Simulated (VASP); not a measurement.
# LaP (F-43m) in VASP: a series of runs

LaP is run at these levels: PBEsol; tasks: single point.

Program: VASP 6.6.1. These are calculated values, not measurements. Logs are shortened: lines on timing, memory, paths and dates and some standing lists are left out, and cuts for length are marked.

### Step 1. The cell of the first run

It takes space group F-43m (No. 216, cubic). Conventional cell: a = 6.520 Å, b = 6.520 Å, c = 6.520 Å, α = 90.00°, β = 90.00°, γ = 90.00°. La (site symmetry -43m) has 4 P at 2.82 Å within 3.7 Å. P (site symmetry -43m) has 4 La at 2.82 Å within 3.7 Å.

### Step 2. Single point, PBEsol

The input, INCAR:

```
SYSTEM = LaP
PREC = Accurate
ENCUT = 500
EDIFF = 1E-6
ISMEAR = 0
SIGMA = 0.05
LREAL = .False.
LASPH = .True.
NELM = 200
ALGO = Normal
ISIF = 2
LWAVE = .False.
LCHARG = .True.
GGA = PS
LELF = .True.
LVHAR = .True.
NBANDS = 15
GGA_COMPAT = .False.
LMAXMIX = 6
```

The input, KPOINTS:

```
regular mesh
0
Gamma
  10 10 10
  0 0 0
```

The input, POSCAR:

```
LaP
1.0
    0.0000000000      3.2601272771      3.2601272771
    3.2601272771      0.0000000000      3.2601272771
    3.2601272771      3.2601272771      0.0000000000
La P
1 1
Direct
    0.0000000000      0.0000000000      0.0000000000
    0.2500000000      0.2500000000      0.2500000000
```

Potentials or basis: VASP PAW PBE potentials, release 64 (La, P).

Started as:

```sh
$ cat potpaw_PBE.64/La/POTCAR potpaw_PBE.64/P/POTCAR > POTCAR
$ mpirun -np 1 vasp_std > vasp.out
```

OUTCAR:

```text
SYSTEM = LaP
   PREC = Accurate
   ENCUT = 500
   EDIFF = 1E-6
   ISMEAR = 0
   LREAL = .False.
   LASPH = .True.
   NELM = 200
   ISIF = 2
   GGA = PS

 ion  position               nearest neighbor table
   1  0.000  0.000  0.000-   2 2.82   2 2.82   2 2.82   2 2.82
   2  0.250  0.250  0.250-   1 2.82   1 2.82   1 2.82   1 2.82

  LATTYP: Found a face centered cubic cell.
 ALAT       =     6.5202545542

  Lattice vectors:

 A1 = (   0.0000000000,   3.2601272771,   3.2601272771)
 A2 = (   3.2601272771,   0.0000000000,   3.2601272771)
 A3 = (   3.2601272771,   3.2601272771,   0.0000000000)

Analysis of symmetry for initial positions (statically):
=====================================================================
 Subroutine PRICEL returns:
 Original cell was already a primitive cell.

 Routine SETGRP: Setting up the symmetry group for a
 face centered cubic supercell.

 Subroutine GETGRP returns: Found 24 space group operations
 (whereof 24 operations were pure point group operations)
 out of a pool of 48 trial point group operations.

The static configuration has the point symmetry T_d .

Analysis of symmetry for dynamics (positions and initial velocities):
=====================================================================
 Subroutine PRICEL returns:
 Original cell was already a primitive cell.

 Routine SETGRP: Setting up the symmetry group for a
 face centered cubic supercell.

 Subroutine GETGRP returns: Found 24 space group operations
 (whereof 24 operations were pure point group operations)
 out of a pool of 48 trial point group operations.

The dynamic configuration has the point symmetry T_d .

 Subroutine INISYM returns: Found 24 space group operations
 (whereof 24 operations are pure point group operations),
 and found     1 'primitive' translations

----------------------------------------------------------------------------------------

                                     Primitive cell

  volume of cell :      69.3001

  direct lattice vectors                    reciprocal lattice vectors
     0.000000000  3.260127277  3.260127277    -0.153368245  0.153368245  0.153368245
     3.260127277  0.000000000  3.260127277     0.153368245 -0.153368245  0.153368245
     3.260127277  3.260127277  0.000000000     0.153368245  0.153368245 -0.153368245

  length of vectors
     4.610516210  4.610516210  4.610516210     0.265641593  0.265641593  0.265641593

  position of ions in fractional coordinates (direct lattice)
     0.000000000  0.000000000  0.000000000
     0.250000000  0.250000000  0.250000000

  ion indices of the primitive-cell ions
   primitive index   ion index
                 1           1
                 2           2

----------------------------------------------------------------------------------------

 KPOINTS: regular mesh

Automatic generation of k-mesh.
 Grid dimensions read from file:
 generate k-points for:   10   10   10

 Generating k-lattice:

  Cartesian coordinates                     Fractional coordinates (reciprocal lattice)
    -0.015336825  0.015336825  0.015336825     0.100000000  0.000000000  0.000000000
     0.015336825 -0.015336825  0.015336825     0.000000000  0.100000000  0.000000000
     0.015336825  0.015336825 -0.015336825     0.000000000  0.000000000  0.100000000

  Length of vectors
     0.026564159  0.026564159  0.026564159

  Shift w.r.t. Gamma in fractional coordinates (k-lattice)
     0.000000000  0.000000000  0.000000000

 Subroutine IBZKPT returns following result:
 ===========================================

 Found     47 irreducible k-points:

 Following reciprocal coordinates:
            Coordinates               Weight
  0.000000  0.000000  0.000000      1.000000
  0.100000  0.000000  0.000000      8.000000
  0.200000  0.000000  0.000000      8.000000
  0.300000  0.000000  0.000000      8.000000
  0.400000  0.000000  0.000000      8.000000
  0.500000  0.000000  0.000000      4.000000
[... 16 lines left out ...]
  0.300000  0.300000  0.000000      6.000000
  0.400000  0.300000  0.000000     24.000000
 [... further k-points ...]
   k-points           NKPTS =     47   k-points in BZ     NKDIM =     47   number of bands    NBANDS=     15
   number of dos      NEDOS =    301   number of ions     NIONS =      2
   total plane-waves  NPLWV =  46656
   dimension x,y,z NGX =    36 NGY =   36 NGZ =   36
   dimension x,y,z NGXF=    72 NGYF=   72 NGZF=   72
   ions per type =               1   1
   NGX,Y,Z   is equivalent  to a cutoff of  12.98, 12.98, 12.98 a.u.
   NGXF,Y,Z  is equivalent  to a cutoff of  25.96, 25.96, 25.96 a.u.
 SYSTEM =  LaP
   PREC   = accura    normal or accurate (medium, high low for compatibility)
   ISTART =      0    job   : 0-new  1-cont  2-samecut
   ICHARG =      2    charge: 1-file 2-atom 10-const
   ISPIN  =      1    spin polarized calculation?
   LNONCOLLINEAR =      F non collinear calculations
   LSORBIT =      F    spin-orbit coupling
   LASPH  =      T    aspherical Exc in radial PAW
   ENCUT  =  500.0 eV  36.75 Ry    6.06 a.u.   8.41  8.41  8.41*2*pi/ulx,y,z
   NELM   =    200;   NELMIN=  2; NELMDL= -5     # of ELM steps
   EDIFF  = 0.1E-05   stopping-criterion for ELM
   LREAL  =      F    real-space projection
   EDIFFG = 0.1E-04   stopping-criterion for IOM
   NSW    =      0    number of steps for IOM
   IBRION =     -1    ionic relax: 0-MD 1-quasi-New 2-CG
   NFREE  =      0    steps in history (QN), initial steepest desc. (CG)
   ISIF   =      2    stress and relaxation
   ISYM   =      2    0-nonsym 1-usesym 2-fastsym
   POTIM  = 0.5000    time-step for ionic-motion
   TEBEG  =    0.0;   TEEND  =   0.0 temperature during run
   PSTRESS=    0.0 pullay stress
   NELECT =      16.0000    total number of electrons
   NUPDOWN=      -1.0000    fix difference up-down
   EMIN   =  10.00;   EMAX   =-10.00  energy-range for DOS
   EFERMI =   0.00;   METHOD = LEGACY
   ISMEAR =     0;   SIGMA  =   0.05  broadening in eV -4-tet -1-fermi 0-gaus
   EFERMI_NEDOS =   21; number of points for ismear=-14 and -15
   IALGO  =     38    algorithm
   IMIX   =      4    mixing-type and parameters
     AMIX     =   0.40;   BMIX     =  1.00
     AMIX_MAG =   1.60;   BMIX_MAG =  1.00
  volume/ion in A,a.u.               =      34.65       233.83
  Fermi-wavevector in a.u.,A,eV,Ry     =   1.004316  1.897882 13.723518  1.008650
  Thomas-Fermi vector in A             =   2.136924
   LORBIT       =      0    0 simple, 1 ext, 2 COOP (PROOUT), +10 PAW based schemes
   GGA     = PS    functional components
   LHFCALC =     F    Hartree Fock is set to
   AEXX    =    0.0000 exact exchange contribution
   IVDW    =     0    specifies the selected vdW correction
   LEPSILON=     F    determine dielectric tensor
   LRPA    =     F    only Hartree local field effects (RPA)
 non-spin polarized calculation
 Gauss-broadening in eV      SIGMA  =   0.05
  energy-cutoff  :      500.00
  volume of cell :       69.30
 maximum number of plane-waves:      1807
 NGX is ok and might be reduce to    36
   NGX = 17   NGY = 17   NGZ = 17

 number of electron      15.9999999 magnetization

 Free energy of the ion-electron system (eV)
  ---------------------------------------------------
  ext. energy  EPLUGINS =         0.00000000
  ---------------------------------------------------
  free energy    TOTEN  =       -13.13858296 eV

  energy without entropy =      -13.13858296  energy(sigma->0) =      -13.13858296

 E-fermi :   4.2479     XC(G=0):  -8.5822

 val. band max:        4.0322357028   @ k =   0.5000   0.5000   0.0000
 cond. band min:       5.4245445317   @ k =  -0.4000   0.4000   0.0000
 fundamental gap:      1.3923088289
 Fermi energy:         4.2479150605

 k-point     1 :       0.0000    0.0000    0.0000
  band No.  band energies     occupation
      1     -27.6740      2.00000
      2     -11.3426      2.00000
      3     -11.3426      2.00000
      4     -11.3426      2.00000
      5      -4.4543      2.00000
      6       2.6811      2.00000
      7       2.6811      2.00000
      8       2.6811      2.00000
      9       5.7390      0.00000
     10       7.0529      0.00000
     11       7.0529      0.00000
     12       7.0529      0.00000
     13       7.0838      0.00000
     14       7.0838      0.00000
     15       7.2832      0.00000

 k-point     2 :       0.1000    0.0000    0.0000
  band No.  band energies     occupation
      1     -27.6721      2.00000
      2     -11.3819      2.00000
      3     -11.3469      2.00000
      4     -11.3469      2.00000
      5      -4.3844      2.00000
      6       2.6030      2.00000
      7       2.7285      2.00000
      8       2.7285      2.00000
      9       5.9473      0.00000
     10       6.8719      0.00000
     11       6.8719      0.00000
     12       7.0405      0.00000
     13       7.1688      0.00000
     14       7.1688      0.00000
     15       7.2839      0.00000

 k-point     3 :       0.2000    0.0000    0.0000
  band No.  band energies     occupation
      1     -27.6672      2.00000
      2     -11.4817      2.00000
      3     -11.3583      2.00000
      4     -11.3583      2.00000
      5      -4.2096      2.00000
      6       2.5036      2.00000
      7       2.8474      2.00000
      8       2.8474      2.00000
      9       6.3297      0.00000
     10       6.7088      0.00000
     11       6.7088      0.00000
     12       7.0146      0.00000
     13       7.1915      0.00000
     14       7.1915      0.00000
     15       7.2859      0.00000
[... 343 lines left out ...]
 k-point    23 :       0.3000    0.3000    0.0000
  band No.  band energies     occupation
      1     -27.6570      2.00000
      2     -11.6120      2.00000
      3     -11.4171      2.00000
      4     -11.4171      2.00000
      5      -3.8578      2.00000
      6       2.0492      2.00000
      7       3.4415      2.00000
      8       3.4415      2.00000
      9       5.5718      0.00000
     10       6.7993      0.00000
     11       6.9848      0.00000
     12       7.1329      0.00000
     13       7.1329      0.00000
     14       7.2796      0.00000
     15       7.3205      0.00000

 k-point    24 :       0.4000    0.3000    0.0000
  band No.  band energies     occupation
      1     -27.6531      2.00000
      2     -11.6655      2.00000
      3     -11.4406      2.00000
      4     -11.4301      2.00000
      5      -3.7379      2.00000
      6       2.0777      2.00000
      7       3.5890      2.00000
      8       3.6180      2.00000
      9       5.5731      0.00000
     10       6.8023      0.00000
     11       6.9689      0.00000
     12       7.1094      0.00000
     13       7.1300      0.00000
     14       7.2722      0.00000
     15       7.3316      0.00000

 [... further k-points ...]

------------------------ aborting loop because EDIFF is reached ----------------------------------------

  FORCE on cell =-STRESS in cart. coord.  units (eV):
  Direction    XX          YY          ZZ          XY          YZ          ZX
  --------------------------------------------------------------------------------------
  -------------------------------------------------------------------------------------
  Total        0.2571371      0.2571371      0.2571371      0.0000000      0.0000000      0.0000000
  in kB        5.9448602      5.9448602      5.9448602      0.0000000      0.0000000      0.0000000
  external PRESSURE =       5.9448602 kB  Pullay stress =       0.0000000 kB

 VOLUME and BASIS-vectors are now :
 -----------------------------------------------------------------------------
  energy-cutoff  :      500.00
  volume of cell :       69.30
      direct lattice vectors                 reciprocal lattice vectors
     0.000000000  3.260127277  3.260127277    -0.153368245  0.153368245  0.153368245
     3.260127277  0.000000000  3.260127277     0.153368245 -0.153368245  0.153368245
     3.260127277  3.260127277  0.000000000     0.153368245  0.153368245 -0.153368245

 POSITION                                       TOTAL-FORCE (eV/Angst)
 -----------------------------------------------------------------------------------
      0.00000      0.00000      0.00000        -0.000000     -0.000000     -0.000000
      1.63006      1.63006      1.63006         0.000000      0.000000      0.000000
 -----------------------------------------------------------------------------------
    total drift:                                0.000000      0.000000      0.000000

  FREE ENERGIE OF THE ION-ELECTRON SYSTEM (eV)
  ---------------------------------------------------
  free  energy   TOTEN  =       -13.1385829555 eV

  energy  without entropy=      -13.1385829555  energy(sigma->0) =      -13.13858296
```

It took 64 s on 1 thread of Intel Xeon 8481C, shared host; peak memory 0.24 GiB.

What came out:

```
Free energy            : -13.1386 eV
Pressure               : 0.6 GPa
Band gap on the k mesh : 1.39 eV (least direct gap 1.40 eV)
```

Levels at points of the mesh, in eV from the valence-band top:
```csv
k point,band 6,band 7,band 8,band 9,band 10,band 11
"(0.00, 0.00, 0.00)",-1.35,-1.35,-1.35,1.71,3.02,3.02
"(0.50, 0.00, 0.00)",-1.16,-0.93,-0.93,2.53,2.78,2.81
"(0.50, 0.50, 0.00)",-2.08,0.00,0.00,1.50,2.68,2.94
```

Caveat: the PAW data sets were made with another functional, which shifts forces and pressure a little; spin-orbit coupling is left out, which moves the levels of the heavy elements. A k mesh can miss the band edges.

(Part 1 of 2 ends here.)
